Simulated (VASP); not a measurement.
Calculation: PBEsol GGA, VASP's PBE PAW potentials (set 64) (plane waves; VASP).

VASP input:

INCAR:
```
# general
SYSTEM   =  TiN
PREC     =  Accurate
ENCUT    =  520
LREAL    =  .FALSE.   # projection in real space or not
LASPH    =  .TRUE.   # aspherical one-centre terms

# electronic loop
EDIFF    =  1E-7
NELM     =  100   # most electronic steps
ALGO     =  Normal
LMAXMIX  =  4

# smearing
ISMEAR   =  -5

# functional
GGA      =  PS   # PBEsol

# ions
ISIF     =  2   # forces and stress, cell fixed

# output
LWAVE    =  .FALSE.
LCHARG   =  .TRUE.
LORBIT   =  11   # lm-projected
NEDOS    =  601   # DOS grid
```

File KPOINTS:
```
Automatic
0
Gamma
 17 17 17
```

### POSCAR
```
TiN
1.0
  0.0000000000   2.1031677039   2.1031677039
  2.1031677039   0.0000000000   2.1031677039
  2.1031677039   2.1031677039   0.0000000000
Ti N
1 1
Cartesian
  0.0000000000   0.0000000000   0.0000000000
  2.1031677039   2.1031677039   2.1031677039
```

POTCAR, in this order: Ti_sv N (PBE.64 set). Program: vasp_std.

The run wrote:

**OSZICAR**
```
       N       E                     dE             d eps       ncg     rms          rms(c)
DAV:   1     0.143742191183E+03    0.14374E+03   -0.90030E+03  3960   0.169E+03
DAV:   2    -0.127864235456E+02   -0.15653E+03   -0.15033E+03  4168   0.422E+02
DAV:   3    -0.250773890876E+02   -0.12291E+02   -0.12039E+02  4776   0.117E+02
DAV:   4    -0.257078506875E+02   -0.63046E+00   -0.62598E+00  5520   0.251E+01
DAV:   5    -0.257249890887E+02   -0.17138E-01   -0.17144E-01  5112   0.369E+00    0.193E+01
DAV:   6    -0.210677028400E+02    0.46573E+01   -0.29368E+01  4800   0.716E+01    0.675E+00
DAV:   7    -0.208154373504E+02    0.25227E+00   -0.29292E+00  4592   0.222E+01    0.516E+00
DAV:   8    -0.208836494931E+02   -0.68212E-01   -0.11014E+00  4240   0.152E+01    0.433E+00
DAV:   9    -0.207849681328E+02    0.98681E-01   -0.26596E-01  4212   0.816E+00    0.102E+00
DAV:  10    -0.207840715272E+02    0.89661E-03   -0.84615E-02  4296   0.433E+00    0.768E-01
DAV:  11    -0.207809848926E+02    0.30866E-02   -0.13333E-02  4308   0.171E+00    0.109E-01
DAV:  12    -0.207809294586E+02    0.55434E-04   -0.90824E-04  5952   0.453E-01    0.395E-02
DAV:  13    -0.207809292984E+02    0.16020E-06   -0.10505E-04  5004   0.152E-01    0.970E-03
DAV:  14    -0.207809292071E+02    0.91320E-07   -0.37264E-06  4500   0.224E-02    0.164E-03
DAV:  15    -0.207809292328E+02   -0.25723E-07   -0.35063E-07  4544   0.908E-03
   1 F= -.20780929E+02 E0= -.20780929E+02  d E =0.000000E+00
```

### OUTCAR
```
------------------------ aborting loop because EDIFF is reached ----------------------------------------
  FORCE on cell =-STRESS in cart. coord.  units (eV):
  Direction    XX          YY          ZZ          XY          YZ          ZX
  --------------------------------------------------------------------------------------
  Total       -0.0048140     -0.0048140     -0.0048140      0.0000000      0.0000000     -0.0000000
  in kB       -0.4145390     -0.4145390     -0.4145390      0.0000000      0.0000000     -0.0000000
  external PRESSURE =      -0.4145390 kB  Pullay stress =       0.0000000 kB
  volume of cell :       18.61
      direct lattice vectors                 reciprocal lattice vectors
     0.000000000  2.103167704  2.103167704    -0.237736629  0.237736629  0.237736629
     2.103167704  0.000000000  2.103167704     0.237736629 -0.237736629  0.237736629
     2.103167704  2.103167704  0.000000000     0.237736629  0.237736629 -0.237736629
 POSITION                                       TOTAL-FORCE (eV/Angst)
 -----------------------------------------------------------------------------------
      0.00000      0.00000      0.00000         0.000000      0.000000     -0.000000
      2.10317      2.10317      2.10317         0.000000      0.000000      0.000000
 -----------------------------------------------------------------------------------
    total drift:                                0.000000     -0.000000     -0.000000
  FREE ENERGIE OF THE ION-ELECTRON SYSTEM (eV)
  ---------------------------------------------------
  free  energy   TOTEN  =       -20.7809292328 eV

  energy  without entropy=      -20.7809292328  energy(sigma->0) =      -20.78092923

 total charge

# of ion       s       p       d       tot
------------------------------------------
    1        2.191   6.246   2.009  10.445
    2        1.241   2.508   0.000   3.749
--------------------------------------------------
tot          3.432   8.754   2.009  14.194
```
(Selected blocks of OUTCAR.)

For a metal the tetrahedron method with Blöchl corrections gives inexact stress and forces.

The compound is TiN in the rock salt structure. It was relaxed first. The electron count is odd and the run is not spin-polarised, which forces a metal.
